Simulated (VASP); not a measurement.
These are LDA (Ceperley-Alder, Perdew-Zunger) with spin-orbit coupling, VASP's LDA PAW potentials (set 64) (plane waves; VASP) values and carry that method's errors.

VASP ran on this input.

INCAR:
```
ALGO = Normal
EDIFF = 1E-6
ENCUT = 300
GGA_COMPAT = F
ISIF = 2
ISMEAR = -1
LASPH = T
LCHARG = F
LMAXMIX = 6
LNONCOLLINEAR = T
LORBIT = 11
LREAL = F
LSORBIT = T
LWAVE = F
MAGMOM = 0.0 0.0 0.0 0.0 0.0 0.0 0.0 0.0 0.0 0.0 0.0 0.0 0.0 0.0 0.0 0.0 0.0 0.0 0.0 0.0 0.0 0.0 0.0 0.0
NELM = 100
PREC = Accurate
SIGMA = 0.05
SYSTEM = AuI
```

**POSCAR**
```
AuI
1.0
  4.4094000000   0.0000000000   0.0000000000
  0.0000000000   4.4094000000   0.0000000000
  0.0000000000   0.0000000000  14.2006200000
Au I
4 4
Direct
  0.7500000000   0.2500000000   0.7500000000
  0.2500000000   0.2500000000   0.2500000000
  0.2500000000   0.7500000000   0.7500000000
  0.7500000000   0.7500000000   0.2500000000
  0.0000000000   0.5000000000   0.6019000000
  0.0000000000   0.5000000000   0.1019000000
  0.5000000000   0.0000000000   0.3981000000
  0.5000000000   0.0000000000   0.8981000000
```

**KPOINTS**
```
Automatic mesh
0
Gamma
4 4 1
0 0 0
```

POTCAR, in this order: Au I (LDA.64 set). Program: vasp_ncl.

The run wrote:

**OSZICAR**
```
       N       E                     dE             d eps       ncg     rms          rms(c)
DAV:   1     0.344157014236E+03    0.34416E+03   -0.22651E+04  1032   0.926E+02
DAV:   2    -0.417468045191E+01   -0.34833E+03   -0.33124E+03  1242   0.212E+02
DAV:   3    -0.272638369277E+02   -0.23089E+02   -0.22625E+02  1170   0.558E+01
DAV:   4    -0.279202353785E+02   -0.65640E+00   -0.65297E+00  1258   0.989E+00
DAV:   5    -0.279341784543E+02   -0.13943E-01   -0.13938E-01  1186   0.145E+00    0.192E+01
DAV:   6    -0.268200244423E+02    0.11142E+01   -0.41619E+00  1096   0.142E+01    0.134E+01
DAV:   7    -0.267792819511E+02    0.40742E-01   -0.52183E-01  1126   0.278E+00    0.799E+00
DAV:   8    -0.267538478773E+02    0.25434E-01   -0.60597E-02  1092   0.132E+00    0.196E+00
DAV:   9    -0.267535094945E+02    0.33838E-03   -0.14701E-02  1122   0.498E-01    0.343E-01
DAV:  10    -0.267528845495E+02    0.62494E-03   -0.15406E-03  1178   0.245E-01    0.150E-01
DAV:  11    -0.267528754919E+02    0.90576E-05   -0.58131E-04  1140   0.905E-02    0.107E-01
DAV:  12    -0.267528676664E+02    0.78255E-05   -0.42839E-05  1170   0.333E-02    0.463E-02
DAV:  13    -0.267528680769E+02   -0.41050E-06   -0.74140E-06  1138   0.118E-02
   1 F= -.26752868E+02 E0= -.26752868E+02  d E =-.232472E-06  mag=    -0.0000    -0.0000    -0.0000
```

OUTCAR:
```
------------------------ aborting loop because EDIFF is reached ----------------------------------------
  FORCE on cell =-STRESS in cart. coord.  units (eV):
  Direction    XX          YY          ZZ          XY          YZ          ZX
  --------------------------------------------------------------------------------------
  Total       -5.7696783     -5.7696783     -6.1497067      0.0000000      0.0000000      0.0000000
  in kB      -33.4808041    -33.4808041    -35.6860669      0.0000000      0.0000000      0.0000000
  external PRESSURE =     -34.2158917 kB  Pullay stress =       0.0000000 kB
  volume of cell :      276.10
      direct lattice vectors                 reciprocal lattice vectors
     4.409400000  0.000000000  0.000000000     0.226788225  0.000000000  0.000000000
     0.000000000  4.409400000  0.000000000     0.000000000  0.226788225  0.000000000
     0.000000000  0.000000000 14.200620000     0.000000000  0.000000000  0.070419461
 POSITION                                       TOTAL-FORCE (eV/Angst)
 -----------------------------------------------------------------------------------
      3.30705      1.10235     10.65047         0.000000      0.000000      0.000000
      1.10235      1.10235      3.55016        -0.000000     -0.000000      0.000000
      1.10235      3.30705     10.65047         0.000000     -0.000000      0.000000
      3.30705      3.30705      3.55016         0.000000     -0.000000      0.000000
      0.00000      2.20470      8.54735         0.000000     -0.000000      0.448772
      0.00000      2.20470      1.44704        -0.000000      0.000000      0.448772
      2.20470      0.00000      5.65327         0.000000     -0.000000     -0.448772
      2.20470      0.00000     12.75358         0.000000      0.000000     -0.448772
 -----------------------------------------------------------------------------------
    total drift:                                0.000000      0.000000      0.000000
  FREE ENERGIE OF THE ION-ELECTRON SYSTEM (eV)
  ---------------------------------------------------
  free  energy   TOTEN  =       -26.7528680769 eV

  energy  without entropy=      -26.7528678444  energy(sigma->0) =      -26.75286796

 total charge

# of ion       s       p       d       tot
------------------------------------------
    1        0.559   0.254   8.804   9.616
    2        0.559   0.254   8.804   9.616
    3        0.559   0.254   8.804   9.616
    4        0.559   0.254   8.804   9.616
    5        1.517   2.702   0.043   4.262
    6        1.517   2.702   0.043   4.262
    7        1.517   2.702   0.043   4.262
    8        1.517   2.702   0.043   4.262
--------------------------------------------------
tot          8.306  11.822  35.385  55.513

 magnetization (x)

# of ion       s       p       d       tot
------------------------------------------
    1        0.000  -0.000   0.000   0.000
    2        0.000  -0.000   0.000   0.000
    3       -0.000   0.000  -0.000  -0.000
    4       -0.000   0.000  -0.000  -0.000
    5        0.000  -0.000  -0.000  -0.000
    6        0.000  -0.000  -0.000  -0.000
    7        0.000  -0.000  -0.000  -0.000
    8        0.000  -0.000  -0.000  -0.000
--------------------------------------------------
tot         -0.000  -0.000  -0.000  -0.000

 magnetization (y)

# of ion       s       p       d       tot
------------------------------------------
    1       -0.000   0.000  -0.000  -0.000
    2        0.000  -0.000   0.000   0.000
    3        0.000  -0.000   0.000   0.000
    4       -0.000   0.000  -0.000  -0.000
    5        0.000   0.000   0.000   0.000
    6        0.000   0.000   0.000   0.000
    7        0.000   0.000   0.000   0.000
    8        0.000   0.000   0.000   0.000
--------------------------------------------------
tot          0.000  -0.000   0.000   0.000

 magnetization (z)

# of ion       s       p       d       tot
------------------------------------------
    1        0.000   0.000  -0.000   0.000
    2        0.000   0.000   0.000   0.000
    3       -0.000   0.000  -0.000  -0.000
    4        0.000   0.000   0.000   0.000
    5       -0.000   0.000   0.000   0.000
    6        0.000   0.000   0.000   0.000
    7        0.000   0.000   0.000   0.000
    8        0.000  -0.000   0.000  -0.000
--------------------------------------------------
tot          0.000   0.000  -0.000   0.000

 Ion:    1  E_soc:     -0.4935133

 Ion:    2  E_soc:     -0.4935133

 Ion:    3  E_soc:     -0.4935133

 Ion:    4  E_soc:     -0.4935133

 Ion:    5  E_soc:     -0.2944538

 Ion:    6  E_soc:     -0.2944538

 Ion:    7  E_soc:     -0.2944538

 Ion:    8  E_soc:     -0.2944538
```
(Selected blocks of OUTCAR.)

At this cut-off the stress carries a Pulay error, which pulls relaxed volumes low.

The structure comes from a computed database's AuI entry (P4_2/ncm); how it stands against other phases isn't given here. The cell was not relaxed at this level. The k-mesh is coarse (spacing up to 0.44 per Å, 2π included), so the numbers may not be converged in it. The run is one of a series of settings (GGA_COMPAT = .FALSE., LNONCOLLINEAR = .TRUE., LSORBIT = .TRUE., MAGMOM = 0.0 0.0 0.0 0.0 0.0 0.0 0.0 0.0 0.0 0.0 0.0 0.0 0.0 0.0 0.0 0.0 0.0 0.0 0.0 0.0 0.0 0.0 0.0 0.0, program vasp_ncl against the base run), some of them coarse on purpose.
